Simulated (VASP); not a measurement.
All values below come from PBEsol GGA, VASP's PBE PAW potentials (set 64) (plane waves; VASP).

Input for VASP

### POSCAR
```
SrTe
1.0
  3.5657481736   0.0000000000   0.0000000000
  0.0000000000   3.5657481736   0.0000000000
  0.0000000000   0.0000000000   3.5657481736
Sr Te
1 1
Cart
  0.0000000000   0.0000000000   0.0000000000
  1.7828740868   1.7828740868   1.7828740868
```

INCAR:
```
SYSTEM = SrTe
PREC = Accurate
ENCUT = 500
EDIFF = 1E-6
NELM = 100
ALGO = Normal
LREAL = .FALSE.
LASPH = .TRUE.
ISMEAR = 1
SIGMA = 0.1
GGA = PS
LMAXMIX = 4
LWAVE = .FALSE.
LCHARG = .FALSE.
IBRION = 2
ISIF = 3
NSW = 40
EDIFFG = -0.02
PSTRESS = 300
```

KPOINTS:
```
Regular mesh
0
G
 10 10 10
0 0 0
```

POTCAR, in this order: Sr_sv Te (PBE.64 set). Program: vasp_std.

The resulting files:

OUTCAR:
```
 ion  position               nearest neighbor table
   1  0.000  0.000  0.000-   2 3.09   2 3.09   2 3.09   2 3.09   2 3.09   2 3.09   2 3.09   2 3.09
  LATTYP: Found a simple cubic cell.
 ALAT       =     3.5657481736
 Subroutine PRICEL returns:
 Original cell was already a primitive cell.
 Subroutine GETGRP returns: Found 48 space group operations
The static configuration has the point symmetry O_h .
The dynamic configuration has the point symmetry O_h .
 Subroutine INISYM returns: Found 48 space group operations
 Subroutine IBZKPT returns following result:
 Found     56 irreducible k-points:

 Following reciprocal coordinates:
            Coordinates               Weight
  0.000000  0.000000  0.000000      1.000000
  0.100000  0.000000  0.000000      6.000000
  0.200000  0.000000  0.000000      6.000000
  0.300000  0.000000  0.000000      6.000000
  0.400000  0.000000  0.000000      6.000000
  0.500000  0.000000  0.000000      3.000000
  0.100000  0.100000  0.000000     12.000000
  0.200000  0.100000  0.000000     24.000000
  0.300000  0.100000  0.000000     24.000000
  0.400000  0.100000  0.000000     24.000000
  0.500000  0.100000  0.000000     12.000000
  0.200000  0.200000  0.000000     12.000000
  0.300000  0.200000  0.000000     24.000000
  0.400000  0.200000  0.000000     24.000000
  0.500000  0.200000  0.000000     12.000000
  0.300000  0.300000  0.000000     12.000000
  0.400000  0.300000  0.000000     24.000000
  0.500000  0.300000  0.000000     12.000000
  0.400000  0.400000  0.000000     12.000000
  0.500000  0.400000  0.000000     12.000000
  0.500000  0.500000  0.000000      3.000000
  0.100000  0.100000  0.100000      8.000000
  0.200000  0.100000  0.100000     24.000000
  0.300000  0.100000  0.100000     24.000000
  0.400000  0.100000  0.100000     24.000000
  0.500000  0.100000  0.100000     12.000000
  0.200000  0.200000  0.100000     24.000000
  0.300000  0.200000  0.100000     48.000000
  0.400000  0.200000  0.100000     48.000000
  0.500000  0.200000  0.100000     24.000000
  0.300000  0.300000  0.100000     24.000000
  0.400000  0.300000  0.100000     48.000000
  0.500000  0.300000  0.100000     24.000000
  0.400000  0.400000  0.100000     24.000000
  0.500000  0.400000  0.100000     24.000000
  0.500000  0.500000  0.100000      6.000000
  0.200000  0.200000  0.200000      8.000000
  0.300000  0.200000  0.200000     24.000000
  0.400000  0.200000  0.200000     24.000000
  0.500000  0.200000  0.200000     12.000000
   k-points           NKPTS =     56   k-points in BZ     NKDIM =     56   number of bands    NBANDS=     12
   number of dos      NEDOS =    301   number of ions     NIONS =      2
   total plane-waves  NPLWV =  21952
   dimension x,y,z NGX =    28 NGY =   28 NGZ =   28
   dimension x,y,z NGXF=    56 NGYF=   56 NGZF=   56
   ions per type =               1   1
   PREC   = accura    normal or accurate (medium, high low for compatibility)
   ISTART =      0    job   : 0-new  1-cont  2-samecut
   ICHARG =      2    charge: 1-file 2-atom 10-const
   ISPIN  =      1    spin polarized calculation?
   LNONCOLLINEAR =      F non collinear calculations
   LSORBIT =      F    spin-orbit coupling
   INIWAV =      1    electr: 0-lowe 1-rand  2-diag
   ENCUT  =  500.0 eV  36.75 Ry    6.06 a.u.   6.50  6.50  6.50*2*pi/ulx,y,z
   NELM   =    100;   NELMIN=  2; NELMDL= -5     # of ELM steps
   EDIFF  = 0.1E-05   stopping-criterion for ELM
   LREAL  =      F    real-space projection
   NLSPLINE    = F    spline interpolate recip. space projectors
   LMAXMIX     =    4 max onsite mixed and CHGCAR
   VOSKOWN=      0    Vosko Wilk Nusair interpolation
...
```

File OSZICAR:
```
       N       E                     dE             d eps       ncg     rms          rms(c)
DAV:   1     0.671212315065E+02    0.67121E+02   -0.75176E+03  1344   0.119E+03
DAV:   2    -0.385481148040E+01   -0.70976E+02   -0.66365E+02  1656   0.214E+02
DAV:   3    -0.702259721888E+01   -0.31678E+01   -0.31260E+01  1788   0.400E+01
DAV:   4    -0.716024070669E+01   -0.13764E+00   -0.13748E+00  1912   0.819E+00
DAV:   5    -0.716285226822E+01   -0.26116E-02   -0.26115E-02  1828   0.991E-01    0.286E+01
DAV:   6    -0.708590965296E+01    0.76943E-01   -0.77555E-02  1656   0.207E+00    0.175E+01
DAV:   7    -0.706533017928E+01    0.20579E-01   -0.11067E-01  2092   0.268E+00    0.569E-01
DAV:   8    -0.706372266162E+01    0.16075E-02   -0.96307E-03  1616   0.671E-01    0.238E-01
DAV:   9    -0.706384281205E+01   -0.12015E-03   -0.51215E-04  1700   0.162E-01    0.953E-02
DAV:  10    -0.706383956323E+01    0.32488E-05   -0.48505E-05  1628   0.474E-02    0.247E-02
DAV:  11    -0.706384331458E+01   -0.37514E-05   -0.28846E-06  1600   0.166E-02    0.132E-02
DAV:  12    -0.706384304463E+01    0.26995E-06   -0.23161E-07  1036   0.419E-03
   1 F= 0.14252771E+01 E0= 0.14252473E+01  d E =0.142528E+01
```

OUTCAR:
```
------------------------ aborting loop because EDIFF is reached ----------------------------------------
  FORCE on cell =-STRESS in cart. coord.  units (eV):
  Direction    XX          YY          ZZ          XY          YZ          ZX
  --------------------------------------------------------------------------------------
  Total        8.4658401      8.4658401      8.4658401      0.0000000     -0.0000000     -0.0000000
  in kB      299.1772987    299.1772987    299.1772987      0.0000000     -0.0000000     -0.0000000
  external PRESSURE =      -0.8227013 kB  Pullay stress =     300.0000000 kB
  volume of cell :       45.34
      direct lattice vectors                 reciprocal lattice vectors
     3.565748174  0.000000000  0.000000000     0.280446053  0.000000000  0.000000000
     0.000000000  3.565748174  0.000000000     0.000000000  0.280446053  0.000000000
     0.000000000  0.000000000  3.565748174     0.000000000  0.000000000  0.280446053
 POSITION                                       TOTAL-FORCE (eV/Angst)
 -----------------------------------------------------------------------------------
      0.00000      0.00000      0.00000         0.000000      0.000000      0.000000
      1.78287      1.78287      1.78287         0.000000      0.000000      0.000000
 -----------------------------------------------------------------------------------
    total drift:                               -0.000000      0.000000      0.000000
  FREE ENERGIE OF THE ION-ELECTRON SYSTEM (eV)
  ---------------------------------------------------
  free  energy   TOTEN  =        -7.0638430446 eV

  energy  without entropy=       -7.0639323975  energy(sigma->0) =       -7.06387283
  enthalpy is  TOTEN    =         1.4252770514 eV   P V=        8.4891200961

 reached required accuracy - stopping structural energy minimisation
```
(Selected blocks of OUTCAR.)

The structure was generated: SrTe was put into the CsCl type type (Pm-3m), which need not be its known phase. It was relaxed first under an external pressure of 30 GPa.
